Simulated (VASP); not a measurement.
## LiCl in VASP 6.6.1, single-point calculation

INCAR

```
NSW = 0
LWAVE = .FALSE.
ENCUT = 520
ISIF = 2
ISMEAR = 0
SIGMA = 0.01
LCHARG = .FALSE.
METAGGA = MBJ
EDIFF = 1E-7
LMAXMIX = 6
NELM = 120
IBRION = -1
NBANDS = 12
LREAL = .FALSE.
PREC = Accurate
LASPH = .TRUE.
ALGO = Normal
```

KPOINTS

```
KPOINTS created by Atomic Simulation Environment
0
Gamma
8 8 8
0 0 0
```

POSCAR

```
Li Cl
 1.0000000000000000
    -0.0000000000000000    2.7330425338988040    2.7330425338988040
     2.7330425338988040   -0.0000000000000000    2.7330425338988040
     2.7330425338988040    2.7330425338988040    0.0000000000000000
 Li  Cl
   1   1
Cartesian
  0.0000000000000000  0.0000000000000000  0.0000000000000000
  1.3665212669494020  1.3665212669494020  1.3665212669494020
```

The recommended PBE PAW datasets give the neutral cell 10 valence electrons.

Command

```
mpirun -np 1 vasp_std
```

OSZICAR

```
N       E                     dE             d eps       ncg     rms          rms(c)
DAV:   1     0.871789886448E+02    0.87179E+02   -0.39846E+03   696   0.754E+02
DAV:   2     0.379290170231E+02   -0.49250E+02   -0.47569E+02   832   0.140E+02
DAV:   3     0.348975022584E+02   -0.30315E+01   -0.30224E+01   904   0.377E+01
DAV:   4     0.347902026201E+02   -0.10730E+00   -0.10728E+00  1060   0.712E+00
DAV:   5     0.347896108387E+02   -0.59178E-03   -0.59178E-03   924   0.576E-01    0.273E+00
DAV:   6     0.346253984148E+02   -0.16421E+00   -0.85473E+00   744   0.195E+01    0.118E+01
DAV:   7     0.344864529906E+02   -0.13895E+00   -0.13827E+00   900   0.678E+00    0.106E+01
DAV:   8     0.337895451640E+02   -0.69691E+00   -0.84649E-01   804   0.553E+00    0.120E+01
DAV:   9     0.364915553206E+02    0.27020E+01   -0.63165E+00   700   0.143E+01    0.594E+00
DAV:  10     0.355013407694E+02   -0.99021E+00   -0.68592E+00   840   0.158E+01    0.175E+01
...
DAV: 112     0.353592632666E+02   -0.20209E+02   -0.66786E+01  1112   0.199E+02    0.750E+01
DAV: 113     0.530332587958E+02    0.17674E+02   -0.44552E+01   936   0.781E+01    0.357E+01
DAV: 114     0.531022430315E+02    0.68984E-01   -0.95134E+00  1040   0.453E+01    0.588E+01
DAV: 115     0.522955035047E+02   -0.80674E+00   -0.94202E+00   696   0.608E+01    0.587E+01
DAV: 116     0.538294080968E+02    0.15339E+01   -0.13042E+01   944   0.526E+01    0.327E+01
DAV: 117     0.535879992982E+02   -0.24141E+00   -0.62493E+00   696   0.443E+01    0.311E+01
DAV: 118     0.540726725099E+02    0.48467E+00   -0.22814E+01   696   0.288E+02    0.319E+01
DAV: 119     0.535926048141E+02   -0.48007E+00   -0.73956E+00   700   0.619E+01    0.318E+01
DAV: 120     0.526867142544E+02   -0.90589E+00   -0.41696E+00   720   0.306E+01
   1 F= 0.52686714E+02 E0= 0.52686714E+02  d E =-.649539E-55
```

Standard output (part)

```
POSCAR found type information on POSCAR LiCl
 POSCAR found :  2 types and       2 ions
 LDA part: xc-table for (None), standard interpolation
 POSCAR, INCAR and KPOINTS ok, starting setup
 WAVECAR not read
 entering main loop
|     The electronic self-consistency was not achieved in the given           |
|     number of steps (NELM). The forces and other quantities evaluated       |
|     might not be reliable so examine the results carefully. If you find     |
|     spurious results, we suggest increasing NELM, if you were close to      |
|     convergence or switching to a different ALGO or adjusting the           |
|     density mixing parameters otherwise.                                    |
```

It didn't converge.

The run took about 3.3 min on one core of a shared host (Intel Xeon Platinum 8488C) and held 0.17 GiB at most.
